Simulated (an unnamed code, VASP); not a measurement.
**Two plane-wave programs on Hf2CO2**

INCAR

```
SYSTEM = Hf2CO2
  ALGO = Fast
  DIPOL = 0.5 0.5 0.616
  EDIFF = 1E-7
  ENCUT = 520
  GGA = PS
  IDIPOL = 3
  ISIF = 2
  ISMEAR = 0
  IVDW = 12
  LASPH = .TRUE.
  LCHARG = .TRUE.
  LDIPOL = .TRUE.
  LELF = .TRUE.
  LREAL = .FALSE.
  LVACPOTAV = .TRUE.
  LVHAR = .TRUE.
  LWAVE = .FALSE.
  NBANDS = 26
  NELM = 100
  PREC = Accurate
  SIGMA = 0.04
```

Contents of KPOINTS:

```
k-points
0
G
  12 12 1
  0 0 0
```

Contents of POSCAR:

```
Hf2CO2
1.0
    3.2301815642      0.0000000000      0.0000000000
   -1.6150907821      2.7974192934      0.0000000000
    0.0000000000      0.0000000000     25.9800000000
O Hf C
2 2 1
Direct
    0.0000000000      0.0000000000      0.5282576649
    0.3333333333      0.6666666667      0.7048179164
    0.3333333333      0.6666666667      0.5638561938
    0.0000000000      0.0000000000      0.6689026867
    0.6666666667      0.3333333333      0.6163653016
```

Input for the unnamed code:

```yaml
crystal:
  lattice:
    - [3.2301815642, 0.0, 0.0]
    - [-1.6150907821, 2.7974192934, 0.0]
    - [0.0, 0.0, 25.98]
  atoms:
    - { symbol: O, position: [0.0, 0.0, 0.5282576649] }
    - { symbol: Hf, position: [0.3333333333, 0.6666666667, 0.5638561938] }
    - { symbol: C, position: [0.6666666667, 0.3333333333, 0.6163653016] }
    - { symbol: Hf, position: [0.0, 0.0, 0.6689026867] }
    - { symbol: O, position: [0.3333333333, 0.6666666667, 0.7048179164] }
basis:
  ecutwfc: 420
kpoints:
  mp_grid: { grid: [12, 12, 1] }
hamiltonian:
  xc: pbesol
  dispersion: d3bj
scf:
  occupations: { method: gaussian, width: 0.04 }
  n_extra_bands: 7
  max_iter: 160
output:
  forces: true
  eigenvalues: true
  write_density: true
  write_potential: true
  elf: true
  volumetric_format: npy
efield:
  axis: 3
  dipole_correction: true
```

Alike in both runs: task single point; functional PBEsol; dispersion D3(BJ); k mesh 12 × 12 × 1; occupations gaussian, width 0.04 eV; no spin polarisation.

|  | VASP | unnamed code |
| --- | --- | --- |
| version | VASP 6.6.1 | unnamed code |
| potentials or method | VASP PAW PBE potentials, release 64 (O, Hf_pv, C) | scalar-relativistic, plane waves, PAW |
| plane-wave cutoff (eV) | 520 | 420 |
| valence electrons in the cell | 36 | 68 |

The unnamed code gave:

| Item | Value |
| --- | --- |
| gap on the k mesh at the Fermi level (eV) | 0.91 |
| least direct gap on the mesh (eV) | 2.07 |
| rms of the force components (eV/Å) | 0.037 |

Problem. Which values does VASP return?

Solution. gap on the k mesh at the Fermi level (eV): 0.95; least direct gap on the mesh (eV): 2.09; rms of the force components (eV/Å): 0.059.

The two sets of potentials don't hold the same shells in valence. The unnamed code warned: «xc_potential_rough_in_thin_density».

Caveats: the PAW data sets were made with another functional, which shifts forces and pressure a little (VASP); spin-orbit coupling is left out, which moves the levels of the heavy elements.

Cost of the runs:

- unnamed code: 5.9 s of wall time on 2 threads of an Intel Xeon 6975P-C (Granite Rapids), started by `dft run input.yaml --threads 2 --pin off --max-ram 5120MiB --backend cpu --events-out ev --progress --plain --runs-dir out`.

Each run was timed once on a host shared with other jobs, which can slow it. A time includes anything else that the run computed. The unnamed code was a development build.
